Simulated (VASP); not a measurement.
The system is KRuO2.

```
CELL_PARAMETERS angstrom
-2.61942 2.61942 2.81360
2.61942 -2.61942 2.81360
2.61942 2.61942 -2.81360
ATOMIC_POSITIONS crystal
K 0.00000 0.00000 0.00000
Ru 0.50000 0.50000 0.00000
O 0.50000 0.00000 0.50000
O 0.00000 0.50000 0.50000
```

The cell was built by a generator and needn't be a form met in nature.

| Item | Value |
| --- | --- |
| Program | VASP 6.6.1 |
| Task | relaxation of cell and atoms |
| Functional | PBE |
| Potentials or basis | VASP PAW PBE potentials, release 64 (K_sv, Ru_pv, O) |
| Cutoff | 520 eV |
| k mesh | 4 × 4 × 4 |
| Occupations | gaussian, width 0.15 eV |
| Spin | no spin polarisation |

At the start: pressure -13.2 GPa; volume 19.31 Å³/atom.

Question: How do energy, volume and symmetry change on relaxing?

Answer: Over 7 steps the energy falls by 828.7 meV/atom and the volume is 16.47 Å³/atom (-14.7 %); space group I4/mmm (No. 139, to 0.05 Å).

Step by step:
| step | energy change (eV) | largest force (eV/Å) | pressure (GPa) | volume (Å³) |
| --- | --- | --- | --- | --- |
| 1 | 0.0000 | 0.0000 | -13.22 | 77.22 |
| 2 | -2.7616 | 0.0000 | -2.19 | 60.04 |
| 3 | -2.9274 | 0.0000 | 5.95 | 56.52 |
| 4 | -3.1772 | 0.0000 | 4.67 | 59.78 |
| 5 | -3.2856 | 0.0000 | 3.92 | 63.58 |
| 6 | -3.2717 | 0.0000 | -3.72 | 68.88 |
| 7 | -3.3149 | 0.0000 | 0.09 | 65.86 |

Final structure:
```cif
data_structure
_symmetry_space_group_name_H-M 'P 1'
_symmetry_Int_Tables_number 1
_cell_length_a 4.6174
_cell_length_b 4.6174
_cell_length_c 4.6174
_cell_angle_alpha 123.242
_cell_angle_beta 123.242
_cell_angle_gamma 84.470
_cell_volume 65.86
loop_
_atom_site_label
_atom_site_type_symbol
_atom_site_fract_x
_atom_site_fract_y
_atom_site_fract_z
_atom_site_occupancy
K1 K 0.00000 0.00000 0.00000 1
Ru1 Ru 0.50000 0.50000 0.00000 1
O1 O 0.50000 0.00000 0.50000 1
O2 O 0.00000 0.50000 0.50000 1
```

Caveat: the k mesh is coarse (spacing up to 0.42 Å⁻¹), so the values aren't converged; an odd number of electrons without spin polarisation forces a metal; a magnetic or distorted state may lie lower; the relaxation stopped at a loose force limit of 0.08 eV/Å, so its end isn't a converged minimum.

Cost: the PBE cell relaxation behind this (4 atoms in its input) took 66 s of wall time on one MPI rank of Intel Xeon Platinum 8488C (Sapphire Rapids). Command: `mpirun -np 1 vasp_std > vasp.out`. The host was shared, so the time is rough.
